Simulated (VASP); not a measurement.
# WSeS in VASP: single point with PBEsol+D3(BJ)

Aim: the single point of WSeS with PBEsol+D3(BJ).

All numbers are computed with VASP 6.6.1; they aren't measurements. Logs are shortened: lines on timing, memory, paths and dates and some standing lists are left out, and cuts for length are marked.

### Step 1. The cell of the first run

The cell holds a sheet with vacuum, 3 atoms: a = 3.181 Å, b = 3.181 Å, c = 30.200 Å, α = 90.00°, β = 90.00°, γ = 120.00°.

### Step 2. Single point, PBEsol+D3(BJ)

INCAR

```
PREC = Accurate ; ENCUT = 400
EDIFF = 1E-6 ; ISMEAR = 0
SIGMA = 0.03 ; LREAL = F
LASPH = T ; NELM = 120
ALGO = Normal ; ISIF = 2
LWAVE = F ; LCHARG = T
LDIPOL = T ; IDIPOL = 3
DIPOL = 0.5 0.5 0.284 ; GGA = PS
IVDW = 12 ; LELF = T
LVHAR = T ; LVACPOTAV = T
NBANDS = 20 ; GGA_COMPAT = F
NELMDL = -8
```

KPOINTS

```
regular mesh
0
Gamma
  12 12 1
```

POSCAR

```
WSeS
1.0
    3.1813366696      0.0000000000      0.0000000000
   -1.5906683348      2.7551183738      0.0000000000
    0.0000000000      0.0000000000     30.1999999990
S W Se
1 1 1
Direct
    0.6666666667      0.3333333333      0.2310899038
    0.3333333333      0.6666666667      0.2820894475
    0.6666666667      0.3333333333      0.3388074037
```

Potentials or basis: VASP PAW PBE potentials, release 64 (S, W_sv, Se).

Run with:

```sh
> cat potpaw_PBE.64/S/POTCAR potpaw_PBE.64/W_sv/POTCAR potpaw_PBE.64/Se/POTCAR > POTCAR
> mpirun -np 1 vasp_std > vasp.out
```

OUTCAR:

```text
PREC = Accurate
   ENCUT = 400
   EDIFF = 1E-6
   ISMEAR = 0
   LREAL = F
   LASPH = T
   NELM = 120
   ISIF = 2
   GGA = PS
   IVDW = 12
   NELMDL = -8
 IVDW          = 12

 ion  position               nearest neighbor table
   1  0.667  0.333  0.231-   2 2.40   2 2.40   2 2.40
   2  0.333  0.667  0.282-   1 2.40   1 2.40   1 2.40   3 2.51   3 2.51   3 2.51
   3  0.667  0.333  0.339-   2 2.51   2 2.51   2 2.51

  LATTYP: Found a hexagonal cell.
 ALAT       =     3.1813366696
 C/A-ratio  =     9.4928651493

  Lattice vectors:

 A1 = (   3.1813366696,   0.0000000000,   0.0000000000)
 A2 = (  -1.5906683348,   2.7551183738,   0.0000000000)
 A3 = (   0.0000000000,   0.0000000000,  30.1999999990)

Analysis of symmetry for initial positions (statically):
=====================================================================
 Subroutine PRICEL returns:
 Original cell was already a primitive cell.

 Routine SETGRP: Setting up the symmetry group for a
 hexagonal supercell.

 Subroutine GETGRP returns: Found  6 space group operations
 (whereof  6 operations were pure point group operations)
 out of a pool of 24 trial point group operations.

The static configuration has the point symmetry C_3v.

Analysis of symmetry for dynamics (positions and initial velocities):
=====================================================================
 Subroutine PRICEL returns:
 Original cell was already a primitive cell.

 Routine SETGRP: Setting up the symmetry group for a
 hexagonal supercell.

 Subroutine GETGRP returns: Found  6 space group operations
 (whereof  6 operations were pure point group operations)
 out of a pool of 24 trial point group operations.

The dynamic configuration has the point symmetry C_3v.

 Subroutine INISYM returns: Found  6 space group operations
 (whereof  6 operations are pure point group operations),
 and found     1 'primitive' translations

----------------------------------------------------------------------------------------

                                     Primitive cell

  volume of cell :     264.7018

  direct lattice vectors                    reciprocal lattice vectors
     3.181336670  0.000000000  0.000000000     0.314333283  0.181480406  0.000000000
    -1.590668335  2.755118374  0.000000000     0.000000000  0.362960811  0.000000000
     0.000000000  0.000000000 30.199999999     0.000000000  0.000000000  0.033112583

  length of vectors
     3.181336670  3.181336670 30.199999999     0.362960811  0.362960811  0.033112583

  position of ions in fractional coordinates (direct lattice)
     0.666666667  0.333333333  0.231089904
     0.333333333  0.666666667  0.282089447
     0.666666667  0.333333333  0.338807404

  ion indices of the primitive-cell ions
   primitive index   ion index
                 1           1
                 2           2
                 3           3

----------------------------------------------------------------------------------------

 KPOINTS: regular mesh

Automatic generation of k-mesh.
 Grid dimensions read from file:
 generate k-points for:   12   12    1

 Generating k-lattice:

  Cartesian coordinates                     Fractional coordinates (reciprocal lattice)
     0.026194440  0.015123367  0.000000000     0.083333333  0.000000000  0.000000000
     0.000000000  0.030246734  0.000000000     0.000000000  0.083333333  0.000000000
     0.000000000  0.000000000  0.033112583     0.000000000  0.000000000  1.000000000

  Length of vectors
     0.030246734  0.030246734  0.033112583

  Shift w.r.t. Gamma in fractional coordinates (k-lattice)
     0.000000000  0.000000000  0.000000000

 Subroutine IBZKPT returns following result:
 ===========================================

 Found     19 irreducible k-points:

 Following reciprocal coordinates:
            Coordinates               Weight
  0.000000  0.000000  0.000000      1.000000
  0.083333  0.000000  0.000000      6.000000
  0.166667  0.000000  0.000000      6.000000
  0.250000  0.000000  0.000000      6.000000
  0.333333  0.000000  0.000000      6.000000
  0.416667 -0.000000  0.000000      6.000000
[... 11 lines left out ...]
  0.333333  0.250000  0.000000     12.000000
  0.333333  0.333333  0.000000      2.000000
   k-points           NKPTS =     19   k-points in BZ     NKDIM =     19   number of bands    NBANDS=     20
   number of dos      NEDOS =    301   number of ions     NIONS =      3
   total plane-waves  NPLWV = 115200
   dimension x,y,z NGX =    24 NGY =   24 NGZ =  200
   dimension x,y,z NGXF=    48 NGYF=   48 NGZF=  400
   ions per type =               1   1   1
   NGX,Y,Z   is equivalent  to a cutoff of  12.54, 12.54, 11.01 a.u.
   NGXF,Y,Z  is equivalent  to a cutoff of  25.08, 25.08, 22.02 a.u.
 SYSTEM =  unknown system
   PREC   = accura    normal or accurate (medium, high low for compatibility)
   ISTART =      0    job   : 0-new  1-cont  2-samecut
   ICHARG =      2    charge: 1-file 2-atom 10-const
   ISPIN  =      1    spin polarized calculation?
   LNONCOLLINEAR =      F non collinear calculations
   LSORBIT =      F    spin-orbit coupling
   LASPH  =      T    aspherical Exc in radial PAW
   ENCUT  =  400.0 eV  29.40 Ry    5.42 a.u.   5.19  5.19 49.25*2*pi/ulx,y,z
   NELM   =    120;   NELMIN=  2; NELMDL= -8     # of ELM steps
   EDIFF  = 0.1E-05   stopping-criterion for ELM
   LREAL  =      F    real-space projection
   EDIFFG = 0.1E-04   stopping-criterion for IOM
   NSW    =      0    number of steps for IOM
   IBRION =     -1    ionic relax: 0-MD 1-quasi-New 2-CG
   NFREE  =      0    steps in history (QN), initial steepest desc. (CG)
   ISIF   =      2    stress and relaxation
   ISYM   =      2    0-nonsym 1-usesym 2-fastsym
   POTIM  = 0.5000    time-step for ionic-motion
   TEBEG  =    0.0;   TEEND  =   0.0 temperature during run
   PSTRESS=    0.0 pullay stress
   NELECT =      26.0000    total number of electrons
   NUPDOWN=      -1.0000    fix difference up-down
   EMIN   =  10.00;   EMAX   =-10.00  energy-range for DOS
   EFERMI =   0.00;   METHOD = LEGACY
   ISMEAR =     0;   SIGMA  =   0.03  broadening in eV -4-tet -1-fermi 0-gaus
   EFERMI_NEDOS =   21; number of points for ismear=-14 and -15
   IALGO  =     38    algorithm
   IMIX   =      4    mixing-type and parameters
     AMIX     =   0.40;   BMIX     =  1.00
     AMIX_MAG =   1.60;   BMIX_MAG =  1.00
  volume/ion in A,a.u.               =      88.23       595.43
  Fermi-wavevector in a.u.,A,eV,Ry     =   0.755348  1.427400  7.762809  0.570550
  Thomas-Fermi vector in A             =   1.853222
   LORBIT       =      0    0 simple, 1 ext, 2 COOP (PROOUT), +10 PAW based schemes
   GGA     = PS    functional components
   LHFCALC =     F    Hartree Fock is set to
   AEXX    =    0.0000 exact exchange contribution
   IVDW    =    12    specifies the selected vdW correction
   LEPSILON=     F    determine dielectric tensor
   LRPA    =     F    only Hartree local field effects (RPA)
 non-spin polarized calculation
 Gauss-broadening in eV      SIGMA  =   0.03
  energy-cutoff  :      400.00
  volume of cell :      264.70
 maximum number of plane-waves:      4847
 NGX is ok and might be reduce to    24
   NGX = 11   NGY = 11   NGZ = 99

 number of electron      25.9999998 magnetization

 dipolmoment           0.000000      0.000000     -0.033140 electrons x Angstroem

 Free energy of the ion-electron system (eV)
  ---------------------------------------------------
  ext. energy  EPLUGINS =         0.00000000
  ---------------------------------------------------
  free energy    TOTEN  =       -24.20524878 eV

  energy without entropy =      -24.20524878  energy(sigma->0) =      -24.20524878

 E-fermi :  -2.6004     XC(G=0):  -2.6780

 val. band max:       -2.9151845314   @ k =   0.3333   0.3333   0.0000
 cond. band min:      -1.1199500716   @ k =   0.1667   0.1667   0.0000
 fundamental gap:      1.7952344598
 Fermi energy:        -2.6003627318

 k-point     1 :       0.0000    0.0000    0.0000
  band No.  band energies     occupation
      1     -76.7747      2.00000
      2     -41.0698      2.00000
      3     -40.8661      2.00000
      4     -40.8661      2.00000
      5     -17.9281      2.00000
      6     -16.3499      2.00000
[... 12 lines left out ...]
     19       2.3043      0.00000
     20       2.4593      0.00000

 k-point     2 :       0.0833    0.0000    0.0000
  band No.  band energies     occupation
      1     -76.7736      2.00000
      2     -41.0655      2.00000
      3     -40.8892      2.00000
      4     -40.8715      2.00000
      5     -17.8103      2.00000
      6     -16.2960      2.00000
[... 12 lines left out ...]
     19       2.4970      0.00000
     20       2.6364      0.00000

 k-point     3 :       0.1667    0.0000    0.0000
  band No.  band energies     occupation
      1     -76.7705      2.00000
      2     -41.0538      2.00000
      3     -40.9519      2.00000
      4     -40.8861      2.00000
      5     -17.4723      2.00000
      6     -16.1422      2.00000
[... 12 lines left out ...]
     19       2.9249      0.00000
     20       3.0602      0.00000

 k-point     4 :       0.2500    0.0000    0.0000
  band No.  band energies     occupation
      1     -76.7662      2.00000
      2     -41.0382      2.00000
      3     -41.0361      2.00000
      4     -40.9060      2.00000
      5     -16.9629      2.00000
      6     -15.9147      2.00000
[... 12 lines left out ...]
     19       3.5771      0.00000
     20       3.6617      0.00000

 k-point     5 :       0.3333    0.0000    0.0000
  band No.  band energies     occupation
      1     -76.7619      2.00000
      2     -41.1198      2.00000
      3     -41.0216      2.00000
      4     -40.9258      2.00000
      5     -16.3734      2.00000
      6     -15.6612      2.00000
[... 12 lines left out ...]
     19       3.9751      0.00000
     20       4.3643      0.00000

 k-point     6 :       0.4167   -0.0000    0.0000
  band No.  band energies     occupation
      1     -76.7588      2.00000
      2     -41.1801      2.00000
      3     -41.0098      2.00000
      4     -40.9402      2.00000
      5     -15.8626      2.00000
      6     -15.4517      2.00000
[... 12 lines left out ...]
     19       4.2577      0.00000
     20       4.5406      0.00000

 k-point     7 :       0.5000    0.0000    0.0000
  band No.  band energies     occupation
      1     -76.7577      2.00000
      2     -41.2020      2.00000
      3     -41.0054      2.00000
      4     -40.9455      2.00000
      5     -15.6524      2.00000
      6     -15.3661      2.00000
[... 12 lines left out ...]
     19       4.4898      0.00000
     20       4.6912      0.00000
[... 162 lines left out ...]
 k-point    15 :       0.3333    0.1667    0.0000
  band No.  band energies     occupation
      1     -76.7577      2.00000
      2     -41.1601      2.00000
      3     -41.0055      2.00000
      4     -40.9890      2.00000
      5     -15.6850      2.00000
      6     -15.3545      2.00000
[... 12 lines left out ...]
     19       4.9412      0.00000
     20       5.5088      0.00000

 k-point    16 :       0.4167    0.1667    0.0000
  band No.  band energies     occupation
      1     -76.7567      2.00000
      2     -41.1746      2.00000
      3     -41.0017      2.00000
      4     -40.9982      2.00000
      5     -15.5018      2.00000
      6     -15.2719      2.00000
[... 12 lines left out ...]
     19       5.4376      0.00000
     20       5.9745      0.00000

 k-point    17 :       0.2500    0.2500    0.0000
  band No.  band energies     occupation
      1     -76.7577      2.00000
      2     -41.1402      2.00000
      3     -41.0094      2.00000
      4     -41.0055      2.00000
      5     -15.6957      2.00000
      6     -15.3506      2.00000
[... 12 lines left out ...]
     19       4.9555      0.00000
     20       5.2907      0.00000

 k-point    18 :       0.3333    0.2500    0.0000
  band No.  band energies     occupation
      1     -76.7561      2.00000
      2     -41.1441      2.00000
      3     -41.0433      2.00000
      4     -40.9995      2.00000
      5     -15.4150      2.00000
      6     -15.2142      2.00000
[... 12 lines left out ...]
     19       4.6741      0.00000
     20       5.9830      0.00000

 k-point    19 :       0.3333    0.3333    0.0000
  band No.  band energies     occupation
      1     -76.7555      2.00000
      2     -41.1173      2.00000
      3     -41.0842      2.00000
      4     -40.9974      2.00000
      5     -15.3172      2.00000
      6     -15.1549      2.00000
[... 12 lines left out ...]
     19       4.0638      0.00000
     20       6.2640      0.00000

------------------------ aborting loop because EDIFF is reached ----------------------------------------

 Edisp (eV)   -0.81704

 E8    (eV) :    -0.5611

  FORCE on cell =-STRESS in cart. coord.  units (eV):
  Direction    XX          YY          ZZ          XY          YZ          ZX
  --------------------------------------------------------------------------------------
  -------------------------------------------------------------------------------------
  Total       0.08524     0.08524     0.12167     0.00000    -0.00000     0.00000
  in kB       0.51597     0.51597     0.73644     0.00000    -0.00000     0.00000
  external pressure =        0.59 kB  Pullay stress =        0.00 kB

 VOLUME and BASIS-vectors are now :
 -----------------------------------------------------------------------------
  energy-cutoff  :      400.00
  volume of cell :      264.70
      direct lattice vectors                 reciprocal lattice vectors
     3.181336670  0.000000000  0.000000000     0.314333283  0.181480406  0.000000000
    -1.590668335  2.755118374  0.000000000     0.000000000  0.362960811  0.000000000
     0.000000000  0.000000000 30.199999999     0.000000000  0.000000000  0.033112583

 POSITION                                       TOTAL-FORCE (eV/Angst)
 -----------------------------------------------------------------------------------
      1.59067      0.91837      6.97892         0.000000     -0.000000     -0.024042
     -0.00000      1.83675      8.51910        -0.000000      0.000000     -0.041445
      1.59067      0.91837     10.23198         0.000000     -0.000000      0.065488
 -----------------------------------------------------------------------------------
    total drift:                                0.000000     -0.000000     -0.000555

  FREE ENERGIE OF THE ION-ELECTRON SYSTEM (eV)
  ---------------------------------------------------
  free  energy   TOTEN  =       -25.0222883515 eV

  energy  without entropy=      -25.0222883515  energy(sigma->0) =      -25.02228835

 vacuum level on the upper side and lower side of the slab         2.162         2.846
```

Run time: 3.5 min. Hardware: 1 thread of Intel Xeon 8481C, shared host; peak memory 0.37 GiB.

Results:

* Free energy: -25.0223 eV
* Largest force: 0.065 eV/Å
* Band gap on the k mesh: 1.80 eV (least direct gap 1.94 eV)
* Dispersion energy per atom: -0.272 eV

Forces in eV/Å, atoms in the order of the input:
```
S    0.000  0.000 -0.024
W    0.000  0.000 -0.041
Se   0.000  0.000  0.065
```

Caveat: the PAW data sets were made with another functional, which shifts forces and pressure a little; spin-orbit coupling is left out, which moves the levels of the heavy elements.
